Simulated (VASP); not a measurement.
Level of theory: PBEsol GGA, VASP's PBE PAW potentials (set 64) (plane waves; VASP).

A VASP calculation is set up with these files.

**KPOINTS**
```
Automatic mesh
0
Gamma
8 8 8
0 0 0
```

File POSCAR:
```
Cl
1
    2.8787190000     0.0000000000     0.0000000000
    0.0000000000     2.8787190000     0.0000000000
    0.0000000000     0.0000000000     2.8787190000
Cl
1
Direct
  0.0000000000   0.0000000000   0.0000000000
```

INCAR:
```
! general
SYSTEM = Cl
PREC   = Accurate
ENCUT  = 400   ! plane-wave cut-off (eV)
LREAL  = .False.   ! projection in real space or not
LASPH  = .True.

! electronic loop
EDIFF  = 1E-6
NELM   = 100
ALGO   = Normal   ! blocked Davidson

! smearing
ISMEAR = 0
SIGMA  = 0.05   ! width (eV)

! functional
GGA    = PS

! ions
IBRION = 2   ! conjugate gradients
NSW    = 60   ! most ionic steps
ISIF   = 3   ! ions, shape and volume
EDIFFG = -0.01

! output
LWAVE  = .False.
LCHARG = .False.
```

POTCAR, in this order: Cl (PBE.64 set). Program: vasp_std.

Output of the run:

**OSZICAR**
```
       N       E                     dE             d eps       ncg     rms          rms(c)
DAV:   1     0.204390019109E+02    0.20439E+02   -0.24144E+03   504   0.594E+02
DAV:   2    -0.893583026834E+00   -0.21333E+02   -0.20710E+02   721   0.105E+02
DAV:   3    -0.138349105612E+01   -0.48991E+00   -0.48882E+00   567   0.192E+01
DAV:   4    -0.138509296910E+01   -0.16019E-02   -0.16019E-02   798   0.116E+00
DAV:   5    -0.138509527298E+01   -0.23039E-05   -0.23039E-05   546   0.270E-02    0.516E+00
DAV:   6    -0.138340583368E+01    0.16894E-02   -0.53293E-03   644   0.513E-01    0.318E+00
DAV:   7    -0.138384722861E+01   -0.44139E-03   -0.61638E-03   560   0.573E-01    0.138E-01
DAV:   8    -0.138370470122E+01    0.14253E-03   -0.67176E-04   644   0.179E-01    0.112E-02
DAV:   9    -0.138370632294E+01   -0.16217E-05   -0.34732E-06   686   0.188E-02    0.497E-03
DAV:  10    -0.138370716914E+01   -0.84620E-06   -0.81498E-07   595   0.723E-03
   1 F= -.13837072E+01 E0= -.13827561E+01  d E =-.138371E+01
       N       E                     dE             d eps       ncg     rms          rms(c)
DAV:   1    -0.160278408494E+01   -0.21908E+00   -0.50655E+00   490   0.188E+01    0.265E+00
DAV:   2    -0.144317615353E+01    0.15961E+00   -0.27153E-01   504   0.389E+00    0.963E-01
DAV:   3    -0.140938226830E+01    0.33794E-01   -0.13201E-01   511   0.258E+00    0.883E-01
DAV:   4    -0.140945746643E+01   -0.75198E-04   -0.56265E-04   574   0.251E-01    0.671E-01
DAV:   5    -0.140953826806E+01   -0.80802E-04   -0.42289E-04   497   0.164E-01    0.526E-02
DAV:   6    -0.140953177666E+01    0.64914E-05   -0.45488E-06   672   0.187E-02    0.408E-02
DAV:   7    -0.140953217094E+01   -0.39428E-06   -0.87922E-07   483   0.798E-03
   2 F= -.14095322E+01 E0= -.14086416E+01  d E =-.258250E-01
       N       E                     dE             d eps       ncg     rms          rms(c)
DAV:   1    -0.143011957100E+01   -0.20588E-01   -0.49038E-01   490   0.579E+00    0.811E-01
DAV:   2    -0.141472758456E+01    0.15392E-01   -0.26074E-02   511   0.123E+00    0.314E-01
DAV:   3    -0.141141769608E+01    0.33099E-02   -0.12749E-02   511   0.805E-01    0.322E-01
DAV:   4    -0.141143263715E+01   -0.14941E-04   -0.60490E-05   560   0.803E-02    0.204E-01
DAV:   5    -0.141144381370E+01   -0.11177E-04   -0.39122E-05   504   0.488E-02    0.154E-02
DAV:   6    -0.141144313311E+01    0.68058E-06   -0.25314E-07   371   0.504E-03
   3 F= -.14114431E+01 E0= -.14105702E+01  d E =-.277360E-01
```

File OUTCAR:
```
------------------------ aborting loop because EDIFF is reached ----------------------------------------
  FORCE on cell =-STRESS in cart. coord.  units (eV):
  Direction    XX          YY          ZZ          XY          YZ          ZX
  --------------------------------------------------------------------------------------
  Total       -0.0086212     -0.0086212     -0.0086212      0.0000000     -0.0000000      0.0000000
  in kB       -0.6396005     -0.6396005     -0.6396005      0.0000000     -0.0000000      0.0000000
  external PRESSURE =      -0.6396005 kB  Pullay stress =       0.0000000 kB
  volume of cell :       21.60
      direct lattice vectors                 reciprocal lattice vectors
     2.784775617  0.000000000  0.000000000     0.359095359  0.000000000 -0.000000000
    -0.000000000  2.784775617  0.000000000    -0.000000000  0.359095359  0.000000000
     0.000000000 -0.000000000  2.784775617    -0.000000000 -0.000000000  0.359095359
 POSITION                                       TOTAL-FORCE (eV/Angst)
 -----------------------------------------------------------------------------------
      0.00000      0.00000      0.00000        -0.000000      0.000000      0.000000
 -----------------------------------------------------------------------------------
    total drift:                               -0.000000     -0.000000     -0.000000
  FREE ENERGIE OF THE ION-ELECTRON SYSTEM (eV)
  ---------------------------------------------------
  free  energy   TOTEN  =        -1.4114431331 eV

  energy  without entropy=       -1.4096973300  energy(sigma->0) =       -1.41057023

 reached required accuracy - stopping structural energy minimisation
```
(Selected blocks of OUTCAR.)

### CONTCAR
```
Cl
   1.00000000000000
     2.7847756168882341    0.0000000000000000    0.0000000000000000
    -0.0000000000000000    2.7847756168882341    0.0000000000000000
     0.0000000000000000   -0.0000000000000000    2.7847756168882341
  Cl
     1
Direct
     0.0000000000000000    0.0000000000000000    0.0000000000000000
```

OUTCAR:
```
 val. band max:        2.1454067243   @ k =   0.0000   0.0000   0.0000

 cond. band min:       2.2398035698   @ k =   0.1250   0.0000   0.0000


 Fermi energy:         2.2316187939

 k-point     1 :       0.0000    0.0000    0.0000
  band No.  band energies     occupation
      1     -14.0384      2.00000
      2       2.1454      1.98525
      3       2.1454      1.98525
      4       2.1454      1.98525
      5      10.4303      0.00000
      6      12.1738      0.00000
      7      12.1738      0.00000

 k-point     2 :       0.1250    0.0000    0.0000
  band No.  band energies     occupation
      1     -13.8791      2.00000
      2       1.0150      2.00000
      3       2.2398      0.81693
      4       2.2398      0.81693
      5      10.9584      0.00000
      6      12.3668      0.00000
      7      13.3664      0.00000

 k-point     3 :       0.2500    0.0000    0.0000
  band No.  band energies     occupation
      1     -13.4545      2.00000
      2      -1.0701      2.00000
      3       2.4796      0.00000
      4       2.4796      0.00000
      5      11.8663      0.00000
      6      12.8900      0.00000
      7      15.8077      0.00000

 k-point     4 :       0.3750    0.0000    0.0000
  band No.  band energies     occupation
      1     -12.9531      2.00000
      2      -2.7848      2.00000
      3       2.7389      0.00000
      4       2.7389      0.00000
      5      13.0834      0.00000
      6      13.5299      0.00000
      7      16.3966      0.00000

 k-point     5 :       0.5000    0.0000    0.0000
  band No.  band energies     occupation
      1     -12.7134      2.00000
      2      -3.4527      2.00000
      3       2.8532      0.00000
      4       2.8532      0.00000
      5      13.8481      0.00000
      6      14.1044      0.00000
      7      15.5640      0.00000

 k-point     6 :       0.1250    0.1250    0.0000
  band No.  band energies     occupation
      1     -13.7206      2.00000
...
```

Energy and stress use the plane-wave basis of the starting cell. The run is without spin polarisation and gives a metal: the "val. band max" and "cond. band min" are only the mesh's levels next to the Fermi energy, not the edges of a gap.

The structure was generated: Cl was put into the simple-cubic type (Pm-3m), which need not be its known phase. This run relaxes it. Symmetry was kept, so distortions that lower it aren't found.
